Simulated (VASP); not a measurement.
A convergence study with VASP on WS2: one setting is varied, all else stays as given below, so the limit is that of these other settings.

```
WS2
1.0
    3.14055     0.00000     0.00000
   -1.57028     2.71980     0.00000
    0.00000     0.00000    23.28589
W S
2 4
Direct
  0.66667   0.33333   0.63187
  0.33333   0.66667   0.36813
  0.66667   0.33333   0.43565
  0.33333   0.66667   0.69939
  0.33333   0.66667   0.56435
  0.66667   0.33333   0.30061
```

These are PBE GGA, VASP's PBE PAW potentials (set 64) (plane waves; VASP) values and carry that method's errors. The tightest run used: 600 eV cut-off, 8×8×1 Γ-centred mesh, Fermi-Dirac smearing of 0.050 eV, potentials W_sv S.

**Question.** The settings run are ENCUT = 150; ENCUT = 180; ENCUT = 210; ENCUT = 255; ENCUT = 360; ENCUT = 450; ENCUT = 600. From which on does the largest force stay within 0.01 eV/Å of the tightest run?

**Answer.** From ENCUT = 360 on: it is off by 0.003 there and by no more than 0.01 in any finer run, while ENCUT = 255 is off by 0.022.
```
setting      E (eV/atom)  largest force (eV/Å)  plane waves  difference judged (eV/Å)
-----------  -----------  --------------------  -----------  ------------------------
ENCUT = 150      -7.9172                 0.242          847                     0.078
ENCUT = 180      -7.8523                 0.175         1118                     0.146
ENCUT = 210      -7.8455                 0.329         1399                     0.008
ENCUT = 255      -7.8626                 0.343         1868                     0.022
ENCUT = 360      -7.8727                 0.324         3113                     0.003
ENCUT = 450      -7.8733                 0.322         4425                     0.001
ENCUT = 600      -7.8738                 0.321         6663                     0.000
```

Left out are rungs that failed or repeat a setting and relaxations that didn't move; long series are thinned to 24 rows.

The cell is a sheet or thin cut with vacuum, built from a generated structure.
